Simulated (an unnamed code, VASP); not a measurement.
# Cross-check of HfO2 between VASP and the unnamed code

Wanted: the spread between two codes on one cell, functional and k mesh. The cell is taken from a series of runs on this material, whose earlier steps may have relaxed, scaled, displaced or heated it; both programs get it as it stands.

Program: the unnamed code. Level of theory: plane waves, with VASP 6.6.1 beside it; PBEsol. Results are calculated unless marked as measured.

## (1) Starting point

The cell holds 3 atoms: 1 Hf and 2 O. Its edges and angles: a = 3.084 Å, b = 3.084 Å, c = 28.700 Å, α = 90.0°, β = 90.0°, γ = 120.0°. Vacuum lies along c.

As a file:

```xyz
3
Lattice="3.0838 0.0000 0.0000 -1.5419 2.6706 0.0000 0.0000 0.0000 28.7000" Properties=species:S:1:pos:R:3
Hf    0.0000    1.7804   10.0000
O     1.5419    0.8902   11.1576
O     1.5419    0.8902    8.8424
```

## (2) VASP: zone-centre phonons, PBEsol

Second derivatives magnify differences that forces hide, and they need a tight electronic threshold.

Lines of VASP's logs that name or quote its potential files are left out.

The input, INCAR:

```
SYSTEM = HfO2
PREC = Accurate
ENCUT = 600
EDIFF = 1E-08
NELM = 120
ISMEAR = 0
SIGMA = 0.01
LREAL = .FALSE.
ALGO = Normal
GGA = PS
NBANDS = 17
LASPH = .TRUE.
LORBIT = 11
LWAVE = .FALSE.
LCHARG = .FALSE.
ISIF = 2
IBRION = 8
LEPSILON = .TRUE.
GGA_COMPAT = .FALSE.
EFERMI = MIDGAP
NELMDL = -8
```

The input, POSCAR:

```
HfO2
1.0
    3.0837656031      0.0000000000      0.0000000000
   -1.5418828015      2.6706193516      0.0000000000
    0.0000000000      0.0000000000     28.7000000000
Hf O
1 2
Direct
    0.3333333333      0.6666666667      0.3484320557
    0.6666666667      0.3333333333      0.3887651227
    0.6666666667      0.3333333333      0.3080989888
```

The input, KPOINTS:

```
Automatic mesh
0
Gamma
12 12 1
0 0 0
```

PAW data sets: Hf_pv and O (PBE family, release 64).

On the command line:

```bash
> export OMP_NUM_THREADS=3
> mpirun -np 1 vasp_std
```

Numbers of over 12 decimals in the logs are rounded to 6 here.

The log of the run:

```text
[banner, memory and clock lines left out]
running    1 mpi-ranks, on    1 nodes
 distrk:  each k-point on    1 cores,    1 groups
 distr:  one band on    1 cores,    1 groups
 Offloading initialized ...    1 GPUs detected
 POSCAR found type information on POSCAR HfO
 POSCAR found :  2 types and       3 ions
|                                                                             |
|               ----> ADVICE to this user running VASP <----                  |
|                                                                             |
|     You enforced a specific xc type in the INCAR file but a different       |
|     [... a line on the potential file left out ...]
|     I HOPE YOU KNOW WHAT YOU ARE DOING!                                     |
|                                                                             |

 LDA part: xc-table for (Slater+PW92), standard interpolation
 POSCAR, INCAR and KPOINTS ok, starting setup
 FFT: planning ... GRIDC
 FFT: planning ... GRID_SOFT
 FFT: planning ... GRID
 WAVECAR not read
 entering main loop
       N       E                     dE             d eps       ncg     rms          rms(c)
DAV:   1     0.150535609305E+03    0.15054E+03   -0.10910E+04   798   0.107E+03
DAV:   2    -0.125806554773E+02   -0.16312E+03   -0.15472E+03   866   0.225E+02
DAV:   3    -0.339232775815E+02   -0.21343E+02   -0.21259E+02   831   0.847E+01
DAV:   4    -0.342709515973E+02   -0.34767E+00   -0.34635E+00   995   0.121E+01
DAV:   5    -0.342744371455E+02   -0.34855E-02   -0.34839E-02   863   0.117E+00
DAV:   6    -0.342745211709E+02   -0.84025E-04   -0.83993E-04   962   0.170E-01
DAV:   7    -0.342745241374E+02   -0.29665E-05   -0.29649E-05   890   0.294E-02
DAV:   8    -0.342745242647E+02   -0.12723E-06   -0.12720E-06   962   0.581E-03    0.537E+01
DAV:   9    -0.296217719326E+02    0.46528E+01   -0.22684E+01   704   0.330E+01    0.487E+01
DAV:  10    -0.294084520702E+02    0.21332E+00   -0.22877E+00   688   0.112E+01    0.257E+01
DAV:  11    -0.293453364070E+02    0.63116E-01   -0.38996E-01   862   0.469E+00    0.359E+00
DAV:  12    -0.293323436567E+02    0.12993E-01   -0.43930E-02   756   0.157E+00    0.202E+00
DAV:  13    -0.293320495882E+02    0.29407E-03   -0.29122E-03   905   0.400E-01    0.395E-01
DAV:  14    -0.293320724929E+02   -0.22905E-04   -0.14443E-04   841   0.933E-02    0.654E-02
[...]
DAV:  23    -0.293326330240E+02   -0.67434E-05   -0.20384E-07   868   0.123E-03    0.603E-04
DAV:  24    -0.293326354583E+02   -0.24343E-05   -0.66432E-08   834   0.586E-04    0.258E-04
DAV:  25    -0.293326365086E+02   -0.10503E-05   -0.87911E-09   794   0.315E-04    0.128E-04
DAV:  26    -0.293326368320E+02   -0.32345E-06   -0.24097E-09   735   0.196E-04    0.136E-04
DAV:  27    -0.293326369157E+02   -0.83675E-07   -0.31269E-10   621   0.866E-05    0.404E-05
DAV:  28    -0.293326369315E+02   -0.15742E-07   -0.53289E-11   485   0.362E-05    0.138E-05
DAV:  29    -0.293326369433E+02   -0.11789E-07   -0.61183E-11   548   0.378E-05    0.345E-06
DAV:  30    -0.293326369463E+02   -0.30723E-08   -0.24042E-12   495   0.169E-05
   1 F= -.29332637E+02 E0= -.29332637E+02  d E =0.000000E+00
 Linear response reoptimize wavefunctions to high precision
DAV:   1    -0.293326369470E+02   -0.67848E-09   -0.87239E-13   577   0.920E-06
DAV:   2    -0.293326369470E+02   -0.18190E-11    0.76186E-13   393   0.202E-06
 Linear response G [H, r] |phi>, progress :
  Direction:   1
       N       E                     dE             d eps       ncg     rms
RMM:   1    -0.865662887255E+02   -0.86566E+02    0.84262E+02   921   0.195E+02
RMM:   2    -0.887519612699E+02   -0.21857E+01   -0.25041E+01  1081   0.327E+01
RMM:   3    -0.888541032281E+02   -0.10214E+00   -0.95033E-01  1267   0.505E+00
RMM:   4    -0.888675692707E+02   -0.13466E-01   -0.71545E-02  1372   0.128E+00
RMM:   5    -0.888679448242E+02   -0.37555E-03   -0.72173E-03  1299   0.272E-01
RMM:   6    -0.888678823685E+02    0.62456E-04   -0.12798E-03  1379   0.767E-02
RMM:   7    -0.888678116844E+02    0.70684E-04   -0.16386E-04  1302   0.192E-02
[...]
RMM:  17    -0.899352518118E-01   -0.13783E-06   -0.12360E-04  1195   0.167E-03    0.277E-04
RMM:  18    -0.899347124516E-01    0.53936E-06   -0.10622E-04  1093   0.546E-04    0.284E-04
RMM:  19    -0.899351498167E-01   -0.43737E-06   -0.24068E-05  1094   0.670E-04    0.129E-04
RMM:  20    -0.899353486827E-01   -0.19887E-06    0.81316E-09   980   0.267E-04    0.262E-05
RMM:  21    -0.899355538064E-01   -0.20512E-06    0.90939E-06   988   0.193E-04    0.329E-05
RMM:  22    -0.899361952698E-01   -0.64146E-06    0.45751E-06   695   0.797E-05    0.654E-06
 change of polarisation eV/A/(eV/A) component  3 :     0.000    -0.000     0.171
 dielectric tensor                  component  3 :     0.000    -0.000     1.131
 Linear response DOF=            4
 Linear response progress:
  Degree of freedom:   1/  4
       N       E                     dE             d eps       ncg     rms          rms(c)
RMM:   1    -0.214811323807E+00   -0.21481E+00    0.28521E+00  2954   0.102E+01
RMM:   2    -0.207868421784E+00    0.69429E-02   -0.28167E-02  3929   0.117E+00    0.112E+00
RMM:   3    -0.207281388353E+00    0.58703E-03   -0.89303E-04  4748   0.179E-01    0.641E-01
RMM:   4    -0.206551467225E+00    0.72992E-03   -0.25702E-04  5290   0.987E-02    0.188E-01
[...]
Linear response progress:
  Degree of freedom:   2/  4
       N       E                     dE             d eps       ncg     rms          rms(c)
RMM:   1    -0.317350747596E+00   -0.31735E+00    0.25523E+00   886   0.983E+00
RMM:   2    -0.307188532480E+00    0.10162E-01   -0.35160E-02   999   0.130E+00    0.596E-01
RMM:   3    -0.304960460519E+00    0.22281E-02   -0.19309E-03  1172   0.237E-01    0.357E-01
RMM:   4    -0.303822549861E+00    0.11379E-02   -0.12169E-03  1242   0.234E-01    0.217E-01
RMM:   5    -0.303495505240E+00    0.32704E-03   -0.60504E-04  1307   0.884E-02    0.133E-01
RMM:   6    -0.303258569059E+00    0.23694E-03   -0.28749E-04  1218   0.126E-01    0.332E-02
RMM:   7    -0.303325024124E+00   -0.66455E-04   -0.35438E-05  1205   0.277E-02    0.253E-02
RMM:   8    -0.303354976890E+00   -0.29953E-04   -0.46490E-05  1193   0.137E-02    0.105E-02
RMM:   9    -0.303350659837E+00    0.43171E-05   -0.35503E-05  1226   0.578E-03    0.378E-03
RMM:  10    -0.303347614721E+00    0.30451E-05   -0.26922E-06  1238   0.936E-03    0.738E-03
RMM:  11    -0.303350072394E+00   -0.24577E-05   -0.12407E-05  1245   0.325E-03    0.342E-03
RMM:  12    -0.303349302784E+00    0.76961E-06   -0.23455E-05  1192   0.252E-03    0.267E-03
RMM:  13    -0.303349840706E+00   -0.53792E-06   -0.15682E-05  1242   0.876E-04    0.189E-03
RMM:  14    -0.303350765414E+00   -0.92471E-06   -0.53172E-06  1252   0.971E-04    0.616E-04
[...]
RMM:  21    -0.303350367673E+00    0.14671E-07    0.51523E-07  1282   0.740E-05    0.881E-06
RMM:  22    -0.303350373786E+00   -0.61134E-08    0.52466E-07  1298   0.698E-05    0.204E-06
RMM:  23    -0.303350346060E+00    0.27726E-07    0.86687E-07  1235   0.584E-05    0.115E-06
RMM:  24    -0.303350343799E+00    0.22619E-08    0.10105E-06  1196   0.589E-05    0.145E-06
RMM:  25    -0.303350351483E+00   -0.76840E-08    0.10968E-06  1135   0.570E-05    0.101E-06
RMM:  26    -0.303350342838E+00    0.86442E-08    0.12941E-06  1037   0.564E-05    0.524E-07
RMM:  27    -0.303350345962E+00   -0.31233E-08    0.11671E-06  1115   0.567E-05    0.552E-07
RMM:  28    -0.303350345959E+00    0.22816E-11    0.13951E-06   901   0.559E-05    0.829E-08
 first order change of Fermi-energy   0.14862E-03
 force on displaced ion       1 direction 3 :  -0.000   0.000 -29.792
 Born effective charge ion    1 direction 3 :  -0.000   0.000   0.924
 Linear response progress:
  Degree of freedom:   3/  4
       N       E                     dE             d eps       ncg     rms          rms(c)
RMM:   1    -0.358312207976E+00   -0.35831E+00    0.29100E-01  5826   0.382E+00
RMM:   2    -0.355290723177E+00    0.30215E-02   -0.86593E-03  3844   0.635E-01    0.650E-01
RMM:   3    -0.356475102127E+00   -0.11844E-02   -0.69837E-04  3783   0.177E-01    0.389E-01
RMM:   4    -0.358651141780E+00   -0.21760E-02   -0.65165E-04  3809   0.177E-01    0.294E-02
RMM:   5    -0.358346970553E+00    0.30417E-03   -0.36946E-05  4264   0.352E-02    0.208E-02
RMM:   6    -0.358233894887E+00    0.11308E-03   -0.31449E-06  4208   0.121E-02    0.117E-02
RMM:   7    -0.358234503499E+00   -0.60861E-06   -0.31442E-07  4552   0.352E-03    0.696E-03
RMM:   8    -0.358234027753E+00    0.47575E-06    0.45023E-07  4792   0.104E-03    0.423E-03
RMM:   9    -0.358235492450E+00   -0.14647E-05    0.59597E-07  4653   0.581E-04    0.187E-03
RMM:  10    -0.358236044467E+00   -0.55202E-06    0.31444E-07  4735   0.433E-04    0.590E-04
RMM:  11    -0.358235711443E+00    0.33302E-06    0.36268E-07  4642   0.164E-04    0.476E-05
RMM:  12    -0.358235615258E+00    0.96185E-07    0.39980E-08  4869   0.101E-04    0.433E-05
RMM:  13    -0.358235684135E+00   -0.68877E-07   -0.36283E-08  4974   0.872E-05    0.182E-05
RMM:  14    -0.358235652497E+00    0.31638E-07   -0.99596E-09  4787   0.824E-05    0.586E-06
RMM:  15    -0.358235659576E+00   -0.70796E-08   -0.36566E-08  4281   0.804E-05    0.491E-06
 first order change of Fermi-energy  -0.86101E-04
 force on displaced ion       2 direction 1 :  -2.615   0.005   0.003
 Born effective charge ion    2 direction 1 :  -2.309  -0.000   0.000
 Linear response progress:
  Degree of freedom:   4/  4
       N       E                     dE             d eps       ncg     rms          rms(c)
RMM:   1    -0.407202068764E+00   -0.40720E+00    0.26352E-01  1420   0.371E+00
RMM:   2    -0.399463828812E+00    0.77382E-02   -0.81645E-03   957   0.609E-01    0.701E-01
RMM:   3    -0.399831846977E+00   -0.36802E-03   -0.13984E-03  1027   0.221E-01    0.499E-01
RMM:   4    -0.401384841017E+00   -0.15530E-02   -0.25791E-03  1088   0.287E-01    0.141E-01
RMM:   5    -0.400910594148E+00    0.47425E-03   -0.42649E-04  1001   0.125E-01    0.426E-02
RMM:   6    -0.400712557246E+00    0.19804E-03   -0.20855E-05  1081   0.269E-02    0.242E-02
RMM:   7    -0.400581615775E+00    0.13094E-03   -0.40143E-06  1108   0.143E-02    0.908E-03
RMM:   8    -0.400556047338E+00    0.25568E-04   -0.10799E-06  1062   0.388E-03    0.390E-03
RMM:   9    -0.400526333495E+00    0.29714E-04   -0.11851E-06  1094   0.319E-03    0.122E-03
RMM:  10    -0.400497148179E+00    0.29185E-04   -0.29798E-06  1157   0.491E-03    0.248E-03
RMM:  11    -0.400487058761E+00    0.10089E-04   -0.29585E-07  1133   0.149E-03    0.877E-04
RMM:  12    -0.400479342137E+00    0.77166E-05   -0.41391E-07  1189   0.128E-03    0.183E-04
RMM:  13    -0.400477188311E+00    0.21538E-05   -0.93000E-08  1203   0.101E-03    0.468E-04
RMM:  14    -0.400476028761E+00    0.11595E-05   -0.32731E-07  1191   0.449E-04    0.574E-05
[...]
RMM:  20    -0.400474381762E+00    0.16761E-07    0.13503E-07  1156   0.625E-05    0.388E-06
RMM:  21    -0.400474365859E+00    0.15902E-07    0.23170E-07  1125   0.590E-05    0.835E-07
RMM:  22    -0.400474362088E+00    0.37711E-08    0.28509E-07  1123   0.481E-05    0.586E-07
RMM:  23    -0.400474357108E+00    0.49808E-08    0.34931E-07  1112   0.485E-05    0.238E-07
RMM:  24    -0.400474355940E+00    0.11675E-08    0.39124E-07  1021   0.451E-05    0.456E-07
RMM:  25    -0.400474355475E+00    0.46468E-09    0.40151E-07   969   0.449E-05    0.123E-07
RMM:  26    -0.400474355148E+00    0.32737E-09    0.42465E-07   896   0.446E-05    0.123E-07
RMM:  27    -0.400474355147E+00    0.13005E-11    0.42412E-07   839   0.445E-05    0.195E-08
 first order change of Fermi-energy  -0.24094E+01
 force on displaced ion       2 direction 3 :   0.000   0.000 -21.621
 Born effective charge ion    2 direction 3 :   0.000  -0.000  -0.462
 Born effective charges drift removed
 Linear response finished
```

Hardware: 1 × NVIDIA H100 80GB HBM3 (shared with other runs) with 1 MPI rank × 3 threads of AMD EPYC 7R13 (Zen 3), shared host.

(Continued in part 2 of 3.)

[Lines on the potential files, build, host, timing and source positions are cut from VASP's logs without a mark.]

[Logs are printed without paths, hosts, clocks, repeated set-up lines and the standing remarks that a program may print on its own settings, such as how far it seeks lower states.]

[Hosts, paths, dates, database ids (printed as entryN), source tags and the programs' standing remarks are cut or masked in the printed files.]

[VASP runs that did not converge can be left out without a line of their own.]
